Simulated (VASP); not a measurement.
A run of VASP 6.6.1:

INCAR

```
SYSTEM = TaHSeS
PREC = Accurate
ENCUT = 520
EDIFF = 1E-7
ISMEAR = 0
SIGMA = 0.1
LREAL = .False.
LASPH = .True.
NELM = 150
ALGO = Fast
ISIF = 2
LWAVE = .False.
LCHARG = .True.
ISPIN = 2
MAGMOM = 0 0 0 1
LORBIT = 11
LMAXMIX = 4
LDIPOL = .True.
IDIPOL = 3
DIPOL = 0.5 0.5 0.301
GGA = PE
IVDW = 12
LELF = .True.
LVHAR = .True.
LVACPOTAV = .True.
NBANDS = 24
```

File KPOINTS:

```
Automatic mesh
0
Gamma
  9 9 1
  0 0 0
```

Contents of POSCAR:

```
TaHSeS
1.0
    3.3748481083      0.0000000000      0.0000000000
   -1.6874240542      2.9227041957      0.0000000000
    0.0000000000      0.0000000000     18.7410736773
Ta S Se H
1 1 1 1
Direct
    0.0000000000      0.0000000000      0.3056522398
    0.3333333333      0.6666666667      0.3863745377
    0.3333333333      0.6666666667      0.2134349434
    0.6666666667      1.3333333333      0.3004025816
```

Potentials or basis: VASP PAW PBE potentials, release 64 (Ta_pv, S, Se, H).

Command:

```console
$ cat potpaw_PBE.64/Ta_pv/POTCAR potpaw_PBE.64/S/POTCAR potpaw_PBE.64/Se/POTCAR potpaw_PBE.64/H/POTCAR > POTCAR
$ mpirun -np 1 vasp_std > vasp.out
```

Hardware: 1 thread of Intel(R) Xeon(R) 6975P-C (Granite Rapids) (shared host).

Task: Estimate the wall time of this run.

Result: It took 3.1 min on 1 thread of Intel(R) Xeon(R) 6975P-C (Granite Rapids), on a shared host, peak memory 0.47 GiB. Counts: scf iterations 27, k points 12.
